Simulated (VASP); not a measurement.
All values below come from LDA (Ceperley-Alder, Perdew-Zunger), VASP's LDA PAW potentials (set 64) (plane waves; VASP).

A VASP calculation is set up with these files.

INCAR:
```
# general
SYSTEM  = ZrAl3
PREC    = Accurate
ENCUT   = 400
LREAL   = .FALSE.   # projection in real space or not
LASPH   = .TRUE.   # aspherical one-centre terms
ICHARG  = 11

# electronic loop
EDIFF   = 1E-7   # SCF stop (eV)
NELM    = 100   # most electronic steps
ALGO    = Normal   # blocked Davidson
LMAXMIX = 4   # l cut-off of mixed one-centre charges

# smearing
ISMEAR  = 0
SIGMA   = 0.05   # width (eV)

# output
LWAVE   = .FALSE.
LCHARG  = .FALSE.
LORBIT  = 11
```

**KPOINTS**
```
k-points along high-symmetry lines
10
Line-mode
Reciprocal
  0.000000   0.000000   0.000000 ! GAMMA
  0.000000   0.000000   0.500000 ! X

  0.000000   0.000000   0.500000 ! X
  0.250000   0.250000   0.250000 ! P

  0.250000   0.250000   0.250000 ! P
  0.000000   0.500000   0.000000 ! N

  0.000000   0.500000   0.000000 ! N
  0.000000   0.000000   0.000000 ! GAMMA

  0.000000   0.000000   0.000000 ! GAMMA
  0.500000   0.500000  -0.500000 ! M

  0.500000   0.500000  -0.500000 ! M
  0.263387   0.736613  -0.263387 ! S

 -0.263387   0.263387   0.263387 ! S_0
  0.000000   0.000000   0.000000 ! GAMMA

  0.000000   0.000000   0.500000 ! X
 -0.026773   0.026773   0.500000 ! R

  0.500000   0.500000  -0.026773 ! G
  0.500000   0.500000  -0.500000 ! M
```

**POSCAR**
```
ZrAl3
1
   -1.9776298562     1.9776298562     8.5296163922
    1.9776298562    -1.9776298562     8.5296163922
    1.9776298562     1.9776298562    -8.5296163922
Zr Al
2 6
Direct
  0.1186220432   0.1186220432   0.0000000000
  0.8813779568   0.8813779568   0.0000000000
  0.5000000000   0.0000000000   0.5000000000
  0.0000000000   0.5000000000   0.5000000000
  0.7500000000   0.2500000000   0.5000000000
  0.2500000000   0.7500000000   0.5000000000
  0.3748718944   0.3748718944   0.0000000000
  0.6251281056   0.6251281056   0.0000000000
```

POTCAR, in this order: Zr_sv Al (LDA.64 set). Program: vasp_std. Read from the step before: CHGCAR.

What VASP printed:

**OSZICAR**
```
       N       E                     dE             d eps       ncg     rms          rms(c)
DAV:   1     0.216972338067E+03    0.21697E+03   -0.17304E+04  4848   0.119E+03
DAV:   2    -0.274080445907E+02   -0.24438E+03   -0.24050E+03  5608   0.304E+02
DAV:   3    -0.464053638594E+02   -0.18997E+02   -0.18802E+02  8630   0.629E+01
DAV:   4    -0.472620401778E+02   -0.85668E+00   -0.85136E+00  6264   0.135E+01
DAV:   5    -0.473000304777E+02   -0.37990E-01   -0.37919E-01  7604   0.221E+00
DAV:   6    -0.473004314090E+02   -0.40093E-03   -0.40059E-03  6328   0.253E-01
DAV:   7    -0.473004414166E+02   -0.10008E-04   -0.99988E-05  7588   0.322E-02
DAV:   8    -0.473004416594E+02   -0.24282E-06   -0.24361E-06  6292   0.417E-03
DAV:   9    -0.473004416705E+02   -0.11130E-07   -0.10043E-07  4908   0.614E-04
   1 F= -.47300442E+02 E0= -.47298405E+02  d E =-.407417E-02
```

### OUTCAR
```
 val. band max:        9.1002865995   @ k =   0.0000   0.3889   0.0000

 cond. band min:       9.1176101900   @ k =   0.5000   0.5000  -0.3948



 k-point     1 :       0.0000    0.0000    0.0000
  band No.  band energies     occupation
      1     -39.2306      2.00000
      2     -39.2289      2.00000
      3     -17.5547      2.00000
      4     -17.5140      2.00000
      5     -17.5140      2.00000
      6     -17.5114      2.00000
      7     -17.5114      2.00000
      8     -17.5063      2.00000
      9      -1.2017      2.00000
     10       0.6538      2.00000
     11       1.2961      2.00000
     12       5.3182      2.00000
     13       6.0579      2.00000
     14       6.2517      2.00000
     15       6.5572      2.00000
     16       7.0031      2.00000
     17       7.0031      2.00000
     18       7.3698      2.00000
     19       7.3698      2.00000
     20       9.0397      1.96557
     21       9.6980      0.00000
     22       9.8940      0.00000
     23       9.8943      0.00000
     24       9.9831      0.00000
     25      10.1186      0.00000
     26      10.1865      0.00000

 k-point     2 :       0.0000    0.0000    0.0556
  band No.  band energies     occupation
      1     -39.2303      2.00000
      2     -39.2287      2.00000
      3     -17.5538      2.00000
      4     -17.5169      2.00000
      5     -17.5164      2.00000
      6     -17.5141      2.00000
      7     -17.5138      2.00000
      8     -17.5058      2.00000
      9      -1.1361      2.00000
     10       0.6963      2.00000
     11       1.3661      2.00000
     12       5.3434      2.00000
     13       5.8585      2.00000
     14       6.0905      2.00000
     15       6.4230      2.00000
     16       6.8928      2.00000
     17       7.1168      2.00000
     18       7.3254      2.00000
     19       7.4084      2.00000
     20       9.1445      0.39533
     21       9.1695      0.11961
     22       9.4827      0.00000
     23       9.8701      0.00000
...
```

The density is held fixed in this step, so its total energy and stress have no physical meaning.

The compound is ZrAl3 in the sg139 structure. It was relaxed first.
